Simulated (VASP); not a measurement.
Level of theory: LDA (Ceperley-Alder, Perdew-Zunger), VASP's LDA PAW potentials (set 64) (plane waves; VASP).

VASP input:

File KPOINTS:
```
Automatic mesh
0
Gamma
12 12 10
0 0 0
```

**INCAR**
```
ALGO=Normal
EDIFF=1E-7
ENCUT=530
IBRION=6
ISIF=3
ISMEAR=1
LASPH=.TRUE.
LCHARG=.FALSE.
LMAXMIX=4
LREAL=.FALSE.
LWAVE=.FALSE.
NELM=100
NFREE=2
NSW=1
POTIM=0.015
PREC=Accurate
SIGMA=0.1
SYSTEM=MoP
```

### POSCAR
```
MoP
1
    3.1919905217     0.0000000000     0.0000000000
   -1.5959952608     2.7643445585     0.0000000000
    0.0000000000     0.0000000000     3.1580193489
Mo P
1 1
Direct
  0.0000000000   0.0000000000   0.0000000000
  0.3333330000   0.6666670000   0.5000000000
```

POTCAR, in this order: Mo_sv P (LDA.64 set). Program: vasp_std.

Output of the run:

File OUTCAR:
```
 ion  position               nearest neighbor table
   1  0.000  0.000  0.000-   2 2.43   2 2.43   2 2.43   2 2.43   2 2.43   2 2.43
   2  0.333  0.667  0.500-   1 2.43   1 2.43   1 2.43   1 2.43   1 2.43   1 2.43
  LATTYP: Found a hexagonal cell.
 ALAT       =     3.1919905217
 C/A-ratio  =     0.9893573704
 Subroutine PRICEL returns:
 Original cell was already a primitive cell.
 Subroutine GETGRP returns: Found 12 space group operations
The static configuration has the point symmetry D_3h.
The dynamic configuration has the point symmetry D_3h.
 Subroutine INISYM returns: Found 12 space group operations
 Subroutine IBZKPT returns following result:
 Found    114 irreducible k-points:

 Following reciprocal coordinates:
            Coordinates               Weight
  0.000000  0.000000  0.000000      1.000000
  0.083333 -0.000000  0.000000      6.000000
  0.166667  0.000000  0.000000      6.000000
  0.250000  0.000000  0.000000      6.000000
  0.333333  0.000000  0.000000      6.000000
  0.416667  0.000000  0.000000      6.000000
  0.500000  0.000000  0.000000      3.000000
  0.083333  0.083333  0.000000      6.000000
...
```

OUTCAR:
```


   1 f  =   12.411505 THz    77.983785 2PiTHz  414.003236 cm-1    51.329836 meV

   2 f  =   12.411503 THz    77.983775 2PiTHz  414.003188 cm-1    51.329830 meV

   3 f  =   12.391233 THz    77.856412 2PiTHz  413.327034 cm-1    51.245998 meV

   4 f/i=    0.000345 THz     0.002166 2PiTHz    0.011497 cm-1     0.001425 meV

   5 f/i=    0.002222 THz     0.013961 2PiTHz    0.074118 cm-1     0.009189 meV

   6 f/i=    0.002222 THz     0.013961 2PiTHz    0.074118 cm-1     0.009189 meV

 ELASTIC MODULI CONTR FROM IONIC RELAXATION (kBar)
 Direction    XX          YY          ZZ          XY          YZ          ZX
 --------------------------------------------------------------------------------
 XX        -205.4356    205.4355      0.0000     -0.0000      0.0000     -0.0000
 YY         205.4355   -205.4355     -0.0000     -0.0000     -0.0000      0.0000
 ZZ           0.0000     -0.0000     -0.0000     -0.0000     -0.0000      0.0000
 XY          -0.0000     -0.0000     -0.0000   -205.4355     -0.0000      0.0000
 YZ           0.0000     -0.0000     -0.0000     -0.0000     -0.0000      0.0000
 ZX          -0.0000      0.0000      0.0000      0.0000      0.0000     -0.0000
 --------------------------------------------------------------------------------

 TOTAL ELASTIC MODULI (kBar)
 Direction    XX          YY          ZZ          XY          YZ          ZX
 --------------------------------------------------------------------------------
 XX        3841.1447   1326.1861   1722.9873      0.0000      0.0000     -0.0000
 YY        1326.1861   3841.1429   1722.9869      0.0000     -0.0000      0.0000
 ZZ        1722.9873   1722.9869   5383.3329      0.0000     -0.0000      0.0000
 XY           0.0000      0.0000      0.0000   1257.4788     -0.0000     -0.0000
 YZ          -0.0000     -0.0000     -0.0000     -0.0000   1888.3366      0.0000
 ZX          -0.0000      0.0000      0.0000      0.0000      0.0000   1888.3363
 --------------------------------------------------------------------------------
```
(Selected blocks of OUTCAR.)

Finite-difference elastic constants of metals are sensitive to mesh and smearing; shear constants can be off by tens of GPa.

The structure comes from a computed database's MoP entry (P-6m2); how it stands against other phases isn't given here. It was relaxed first. The electron count is odd and the run is not spin-polarised, which forces a metal.
